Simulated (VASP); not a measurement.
**Gap, carriers and strain in SnMo**

The runs below take SnMo at its given cell and follow the band edges through several levels. The cell is generated by rule, not measured, and may not be a known phase.

Calculated with VASP 6.6.1; LDA; plane waves and PAW (Mo_sv, Sn_d), in the first sound run; inputs show where later runs differ.

This is a report of a sequence of runs, with most program output left out.

The structure was built from a prototype and need not be the compound's stable phase.

### 1. The starting structure

The structure is cubic, space group Fm-3m (No. 225). The conventional cell has a = 5.900 Å, b = 5.900 Å, c = 5.900 Å, α = 90.00°, β = 90.00°, γ = 90.00°. Nearest to Mo lie 6 Sn at 2.95 Å. Sn has 6 Mo at 2.95 Å nearest. Farther neighbours are not listed.

Structure file:

```xyz
2
Lattice="0.0000 2.9500 2.9500 2.9500 0.0000 2.9500 2.9500 2.9500 0.0000" Properties=species:S:1:pos:R:3 pbc="T T T"
Mo    0.0000    0.0000    0.0000
Sn    2.9500    2.9500    2.9500
```

### 2. Relaxation of the atoms

The cell is kept as given; the atoms are relaxed first, so that no residual force shifts the band edges.

INCAR reads:

```
SYSTEM = SnMo
PREC = Accurate
ENCUT = 400
EDIFF = 1E-06
NELM = 100
ISMEAR = 0
SIGMA = 0.02
LREAL = .FALSE.
ALGO = Normal
GGA = CA
NBANDS = 20
LASPH = .TRUE.
LORBIT = 11
LWAVE = .FALSE.
LCHARG = .FALSE.
KPAR = 4
IBRION = 2
NSW = 40
ISIF = 2
EDIFFG = -0.005
```

POSCAR reads:

```
SnMo
1.0
    0.0000000000      2.9500000000      2.9500000000
    2.9500000000      0.0000000000      2.9500000000
    2.9500000000      2.9500000000      0.0000000000
Mo Sn
1 1
Direct
    0.0000000000      0.0000000000      0.0000000000
    0.5000000000      0.5000000000      0.5000000000
```

KPOINTS reads:

```
Automatic mesh
0
Gamma
8 8 8
0 0 0
```

Potentials, in the order of the species: Mo_sv and Sn_d (LDA family, release 64).

Started as:

```bash
$ mpirun -np 4 vasp_std
```

Run time: 6.6 s. Hardware: 4 MPI ranks of Intel Xeon Platinum 8259CL at 2.50GHz (Skylake/Cascade Lake), shared host; peak memory 0.56 GiB.

The k-mesh is coarse for a metal. The run keeps the 48 symmetry operations of its start, so it cannot find a distortion of lower symmetry.

The forces vanish from the start, and no atom moves.

This step gave:

```
SCF cycles              : 12
electrons               : 28
bands                   : 20
irreducible k-points    : 29
symmetry operations     : 48
free energy (TOTEN)     : -13.91 eV
energy at zero smearing : -13.91 eV
Fermi energy            : 7.026 eV
pressure                : -20.45 GPa
metallic                : yes
```

### 3. Bands on a dense mesh

A dense even mesh and a path are solved together, since either alone can miss a band edge.

INCAR: that of step 2 with these lines changed.

```diff
@@ -10,3 +10,3 @@
 GGA = CA
-NBANDS = 20
+NBANDS = 26
 LASPH = .TRUE.
@@ -16,5 +16,2 @@
 KPAR = 4
-IBRION = 2
-NSW = 40
 ISIF = 2
-EDIFFG = -0.005
```

POSCAR is that of step 2.

KPOINTS reads:

```
Automatic mesh
0
Gamma
12 12 12
0 0 0
```

KPOINTS_OPT reads:

```
Line mode
24
Line-mode
Reciprocal
  0.00000000   0.00000000   0.00000000 GAMMA
  0.50000000   0.00000000   0.50000000 X

  0.50000000   0.00000000   0.50000000 X
  0.50000000   0.25000000   0.75000000 W

  0.50000000   0.25000000   0.75000000 W
  0.37500000   0.37500000   0.75000000 K

  0.37500000   0.37500000   0.75000000 K
  0.00000000   0.00000000   0.00000000 GAMMA

  0.00000000   0.00000000   0.00000000 GAMMA
  0.50000000   0.50000000   0.50000000 L

  0.50000000   0.50000000   0.50000000 L
  0.62500000   0.25000000   0.62500000 U

  0.62500000   0.25000000   0.62500000 U
  0.50000000   0.25000000   0.75000000 W

  0.50000000   0.25000000   0.75000000 W
  0.50000000   0.50000000   0.50000000 L

  0.50000000   0.50000000   0.50000000 L
  0.37500000   0.37500000   0.75000000 K

  0.62500000   0.25000000   0.62500000 U
  0.50000000   0.00000000   0.50000000 X
```

Started as:

```bash
$ mpirun -np 4 vasp_std
```

The job ended after 41 s (4 MPI ranks; peak memory 0.83 GiB; 2.4 min of CPU time).

This step gave:

```
bands                : 26
irreducible k-points : 72
Fermi energy         : 6.998 eV
pressure             : -20.46 GPa
```

Electronic bands along the path, in eV, zero at the Fermi level; # counts the bands kept:

```csv
point,#1,#2,#3,#4,#5,#6,#7,#8
Γ,-9.07,-0.79,-0.79,-0.79,-0.48,-0.48,2.64,2.64
0.52 of the way,-8.04,-2.59,-1.29,-0.77,-0.77,-0.26,2.13,2.13
X,-7.12,-2.73,-1.65,-0.05,0.19,0.19,0.40,0.40
0.52 of the way,-6.97,-2.66,-1.98,-1.59,0.40,0.46,0.51,0.74
W,-6.81,-2.41,-2.41,-2.31,0.40,0.63,0.63,0.80
0.52 of the way,-6.85,-2.64,-2.55,-1.80,0.08,0.28,0.75,1.22
K,-6.87,-2.74,-2.59,-1.50,-0.26,0.22,0.81,1.32
0.52 of the way,-8.03,-2.41,-1.75,-1.66,-0.46,-0.05,1.40,2.33
Γ,-9.07,-0.79,-0.79,-0.79,-0.48,-0.48,2.64,2.64
0.48 of the way,-8.35,-2.00,-1.49,-1.49,-0.39,-0.39,0.97,4.18
L,-6.84,-4.37,-2.17,-2.17,0.08,0.08,0.62,4.73
0.48 of the way,-6.83,-3.92,-2.25,-1.99,0.04,0.09,0.55,3.16
U,-6.87,-2.74,-2.59,-1.50,-0.26,0.22,0.81,1.32
0.48 of the way,-6.85,-2.64,-2.55,-1.80,0.08,0.28,0.75,1.22
W,-6.81,-2.41,-2.41,-2.31,0.40,0.63,0.63,0.80
0.48 of the way,-6.82,-3.68,-2.27,-1.95,0.05,0.15,0.51,2.91
L,-6.84,-4.37,-2.17,-2.17,0.08,0.08,0.62,4.73
0.48 of the way,-6.83,-3.92,-2.25,-1.99,0.04,0.09,0.55,3.16
K,-6.87,-2.74,-2.59,-1.50,-0.26,0.22,0.81,1.32
jump to U,-6.87,-2.74,-2.59,-1.50,-0.26,0.22,0.81,1.32
0.48 of the way,-7.04,-2.70,-1.93,-0.87,-0.22,0.35,0.52,1.24
X,-7.12,-2.73,-1.65,-0.05,0.19,0.19,0.40,0.40
```

Of the projections kept (Mo, Sn), the largest for each band there; the rest of the weight can lie on other orbitals:

```csv
point,#1,#2,#3,#4,#5,#6,#7,#8
Γ,Sn 0.84,Mo 0.97,Mo 0.97,Mo 0.97,Mo 0.94,Mo 0.94,Sn 0.93,Sn 0.93
X,Sn 0.80,Sn 0.81,Mo 0.94,Mo 0.95,Sn 0.86,Sn 0.86,Mo 1.00,Mo 1.00
W,Sn 0.83,Mo 0.54,Mo 0.54,Mo 0.63,Mo 1.00,Mo 0.82,Mo 0.82,Mo 0.89
K,Sn 0.83,Mo 0.58,Sn 0.60,Mo 0.72,Mo 0.85,Mo 1.00,Mo 0.93,Mo 0.89
Γ,Sn 0.84,Mo 0.97,Mo 0.97,Mo 0.97,Mo 0.94,Mo 0.94,Sn 0.93,Sn 0.93
L,Sn 0.95,Mo 0.52,Mo 0.75,Mo 0.75,Mo 0.99,Mo 0.99,Mo 0.95,Sn 0.84
```

At -20.5 GPa the cell is away from the equilibrium volume of this level: left free, it would shrink.

### 4. Bands with spin-orbit coupling

This step: LDA, spin-orbit coupling; plane waves and PAW (Mo_sv, Sn_d); invented cell (VASP 6.6.1).

Spin-orbit coupling can split and shift the band edges, more so for heavy elements, so the bands are solved again with spinors.

INCAR: that of step 3 with these lines changed.

```diff
@@ -10,4 +10,9 @@
 GGA = CA
-NBANDS = 26
+LNONCOLLINEAR = .TRUE.
+MAGMOM = 0 0 0 0 0 0
+NBANDS = 40
+GGA_COMPAT = .FALSE.
 LASPH = .TRUE.
+LSORBIT = .TRUE.
+LMAXMIX = 4
 LORBIT = 11
```

POSCAR is that of step 3.

KPOINTS reads:

```
Automatic mesh
0
Gamma
8 8 8
0 0 0
```

KPOINTS_OPT: that of step 3 with these lines changed.

```diff
@@ -1,3 +1,3 @@
 Line mode
-24
+16
 Line-mode
```

Started as:

```bash
$ mpirun -np 4 vasp_ncl
```

Run time: 1.7 min. Hardware: 4 MPI ranks; peak memory 1.1 GiB; 5.9 min of CPU time.

Numbers from this step:

- bands: 40
- irreducible k-points: 29
- free energy (TOTEN): -14.08 eV
- energy at zero smearing: -14.08 eV
- Fermi energy: 7.013 eV
- pressure: -20.39 GPa

The spin moment in the PAW sphere vanishes on all atoms.

On-site spin-orbit energy by atom:

```csv
atom,on-site spin-orbit energy (eV)
Mo1,-0.224
Sn2,-0.120
```

The electronic bands at the labelled points (eV, zero at the Fermi level; # counts the bands kept):

```csv
point,#7,#8,#9,#10,#11,#12,#13,#14
Γ,-0.71,-0.71,-0.46,-0.46,-0.46,-0.46,2.10,2.10
0.53 of the way,-0.86,-0.86,-0.69,-0.69,-0.25,-0.25,1.89,1.89
X,-0.06,-0.06,-0.03,-0.03,0.34,0.34,0.38,0.38
0.53 of the way,-1.63,-1.63,0.37,0.37,0.43,0.43,0.54,0.54
W,-2.29,-2.29,0.38,0.38,0.55,0.55,0.68,0.68
0.53 of the way,-1.80,-1.80,0.06,0.06,0.26,0.26,0.75,0.75
K,-1.51,-1.51,-0.26,-0.26,0.21,0.21,0.81,0.81
0.47 of the way,-1.80,-1.80,-0.40,-0.40,0.04,0.04,1.33,1.33
Γ,-0.71,-0.71,-0.46,-0.46,-0.46,-0.46,2.10,2.10
0.47 of the way,-1.46,-1.46,-0.42,-0.42,-0.39,-0.39,0.99,0.99
L,-2.15,-2.15,0.04,0.04,0.08,0.08,0.63,0.63
0.47 of the way,-2.01,-2.01,0.02,0.02,0.09,0.09,0.56,0.56
U,-1.51,-1.51,-0.26,-0.26,0.21,0.21,0.81,0.81
0.47 of the way,-1.80,-1.80,0.06,0.06,0.26,0.26,0.75,0.75
W,-2.29,-2.29,0.38,0.38,0.55,0.55,0.68,0.68
0.47 of the way,-1.95,-1.95,0.03,0.03,0.14,0.14,0.52,0.52
L,-2.15,-2.15,0.04,0.04,0.08,0.08,0.63,0.63
0.47 of the way,-2.01,-2.01,0.02,0.02,0.09,0.09,0.56,0.56
K,-1.51,-1.51,-0.26,-0.26,0.21,0.21,0.81,0.81
jump to U,-1.51,-1.51,-0.26,-0.26,0.21,0.21,0.81,0.81
0.47 of the way,-0.93,-0.93,-0.23,-0.23,0.32,0.32,0.53,0.53
X,-0.06,-0.06,-0.03,-0.03,0.34,0.34,0.38,0.38
```

Of the projections kept (Mo, Sn), the largest for each band there; the rest of the weight can lie on other orbitals:

```csv
point,#7,#8,#9,#10,#11,#12,#13,#14
Γ,Mo 0.97,Mo 0.97,Mo 0.94,Mo 0.94,Mo 0.94,Mo 0.94,Sn 0.93,Sn 0.93
X,Mo 0.96,Mo 0.96,Sn 0.86,Sn 0.86,Mo 1.00,Mo 1.00,Sn 0.86,Sn 0.86
W,Mo 0.64,Mo 0.64,Mo 0.99,Mo 0.99,Mo 0.82,Mo 0.82,Mo 0.83,Mo 0.83
K,Mo 0.72,Mo 0.72,Mo 0.85,Mo 0.85,Mo 1.00,Mo 1.00,Mo 0.93,Mo 0.93
Γ,Mo 0.97,Mo 0.97,Mo 0.94,Mo 0.94,Mo 0.94,Mo 0.94,Sn 0.93,Sn 0.93
L,Mo 0.76,Mo 0.76,Mo 1.00,Mo 1.00,Mo 0.99,Mo 0.99,Mo 0.96,Mo 0.96
```

### 5. Orbitals for bands with HSE06

This step: PBE; plane waves and PAW (Mo_sv, Sn_d); invented cell (VASP 6.6.1).

The hybrid starts from PBE orbitals, which saves many expensive cycles.

INCAR reads:

```
SYSTEM = SnMo
PREC = Accurate
ENCUT = 400
EDIFF = 1E-05
NELM = 100
ISMEAR = 0
SIGMA = 0.02
LREAL = .FALSE.
ALGO = Normal
GGA = PE
NBANDS = 20
LASPH = .TRUE.
LORBIT = 11
LWAVE = .TRUE.
LCHARG = .FALSE.
KPAR = 4
```

POSCAR is that of step 4.

KPOINTS reads:

```
Automatic mesh
0
Gamma
4 4 4
0 0 0
```

Started as:

```bash
$ mpirun -np 4 vasp_std
```

Run time: 4.2 s. Hardware: 4 MPI ranks; peak memory 0.56 GiB; 13 s of CPU time.

The PAW data sets were made with LDA, a small mismatch for this functional.

This step gave:

* SCF cycles: 11
* bands: 20
* irreducible k-points: 8
* free energy (TOTEN): -12.38 eV
* energy at zero smearing: -12.38 eV
* Fermi energy: 7.253 eV
* pressure: -15.32 GPa

### 6. Bands with HSE06

This step: HSE06; plane waves and PAW (Mo_sv, Sn_d); invented cell (VASP 6.6.1).

A quarter of screened exact exchange corrects much of the semilocal gap error; its cost forces a coarser mesh.

INCAR reads:

```
SYSTEM = SnMo
PREC = Accurate
ENCUT = 400
EDIFF = 1E-06
NELM = 100
ISMEAR = 0
SIGMA = 0.02
LREAL = .FALSE.
ALGO = Normal
LHFCALC = .TRUE.
AEXX = 0.25
GGA = PE
HFSCREEN = 0.2
LASPH = .TRUE.
NBANDS = 20
PRECFOCK = Fast
LORBIT = 11
LWAVE = .FALSE.
LCHARG = .FALSE.
KPAR = 4
ISIF = 2
```

POSCAR is that of step 5.

KPOINTS is that of step 5.

KPOINTS_OPT: that of step 4 with these lines changed.

```diff
@@ -1,3 +1,3 @@
 Line mode
-16
+8
 Line-mode
```

The run starts from files that an earlier step left in the folder.

Started as:

```bash
$ mpirun -np 4 vasp_std
```

It took 9.6 min on 4 MPI ranks; peak memory 1 GiB; 34 min of CPU time.

The k-mesh is coarse for exact exchange; levels may shift by about 0.1 eV on a finer one.

Numbers from this step:

| Property | Result |
| --- | --- |
| SCF cycles | 10 |
| free energy (TOTEN) | -14.53 eV |
| energy at zero smearing | -14.53 eV |
| Fermi energy | 7.118 eV |
| pressure | -19.27 GPa |

Electronic bands along the path, in eV, zero at the Fermi level; # counts the bands kept:

```csv
point,#1,#2,#3,#4,#5,#6,#7,#8
Γ,-10.11,-0.87,-0.87,-0.87,-0.73,-0.73,3.11,3.11
0.57 of the way,-8.75,-3.20,-1.54,-0.72,-0.72,-0.37,2.49,2.49
X,-7.90,-3.19,-1.89,-0.13,0.27,0.27,0.90,0.90
0.43 of the way,-7.77,-3.12,-2.17,-1.50,0.55,0.90,0.92,0.96
W,-7.52,-2.78,-2.78,-2.64,0.90,0.98,0.98,1.12
0.57 of the way,-7.57,-3.03,-2.96,-2.05,0.26,0.69,1.26,1.61
K,-7.59,-3.11,-3.01,-1.80,-0.05,0.64,1.33,1.70
0.43 of the way,-8.48,-3.31,-2.31,-2.16,-0.21,0.31,1.74,2.66
Γ,-10.11,-0.87,-0.87,-0.87,-0.73,-0.73,3.11,3.11
0.43 of the way,-9.44,-1.97,-1.68,-1.68,-0.44,-0.44,1.58,4.56
L,-7.51,-4.95,-2.60,-2.60,0.36,0.36,1.19,5.20
0.43 of the way,-7.51,-4.54,-2.65,-2.42,0.32,0.40,1.07,3.97
U,-7.59,-3.11,-3.01,-1.80,-0.05,0.64,1.33,1.70
0.43 of the way,-7.57,-3.03,-2.96,-2.05,0.26,0.69,1.26,1.61
W,-7.52,-2.78,-2.78,-2.64,0.90,0.98,0.98,1.12
0.43 of the way,-7.52,-4.03,-2.69,-2.30,0.38,0.46,0.99,3.19
L,-7.51,-4.95,-2.60,-2.60,0.36,0.36,1.19,5.20
0.43 of the way,-7.51,-4.54,-2.65,-2.42,0.32,0.40,1.07,3.97
K,-7.59,-3.11,-3.01,-1.80,-0.05,0.64,1.33,1.70
jump to U,-7.59,-3.11,-3.01,-1.80,-0.05,0.64,1.33,1.70
0.57 of the way,-7.83,-3.15,-2.09,-0.88,-0.03,0.85,0.98,1.19
X,-7.90,-3.19,-1.89,-0.13,0.27,0.27,0.90,0.90
```

Of the projections kept (Mo, Sn), the largest for each band there; the rest of the weight can lie on other orbitals:

```csv
point,#1,#2,#3,#4,#5,#6,#7,#8
Γ,Sn 0.84,Mo 0.96,Mo 0.96,Mo 0.96,Mo 0.94,Mo 0.94,Sn 0.94,Sn 0.94
X,Sn 0.78,Sn 0.81,Mo 0.94,Mo 0.95,Sn 0.86,Sn 0.86,Mo 1.00,Mo 1.00
W,Sn 0.82,Mo 0.51,Mo 0.51,Mo 0.64,Mo 1.00,Mo 0.83,Mo 0.83,Mo 0.88
K,Sn 0.82,Mo 0.58,Sn 0.63,Mo 0.72,Mo 0.83,Mo 1.00,Mo 0.94,Mo 0.87
Γ,Sn 0.84,Mo 0.96,Mo 0.96,Mo 0.96,Mo 0.94,Mo 0.94,Sn 0.94,Sn 0.94
L,Sn 0.95,Mo 0.51,Mo 0.74,Mo 0.74,Mo 1.00,Mo 1.00,Mo 0.95,Sn 0.87
```

### 7. Summary of results

```
gap, LDA                               : none
gap with spin-orbit coupling           : none
gap, HSE06 without spin-orbit coupling : none
```

In words: At this level the bands overlap or touch. Masses were not obtained, since there is no gap at this level. The strain response was not obtained, since there is no gap at this level.

[Lines on the potential files, build, host, timing and source positions are cut from VASP's logs without a mark.]

[Logs are printed without paths, hosts, clocks, repeated set-up lines and the standing remarks that a program may print on its own settings, such as how far it seeks lower states.]

[Hosts, paths, dates, database ids (printed as entryN), source tags and the programs' standing remarks are cut or masked in the printed files.]

[In band tables of VASP the shares of atoms and orbitals are scaled to a sum of 1 inside the atoms' spheres.]
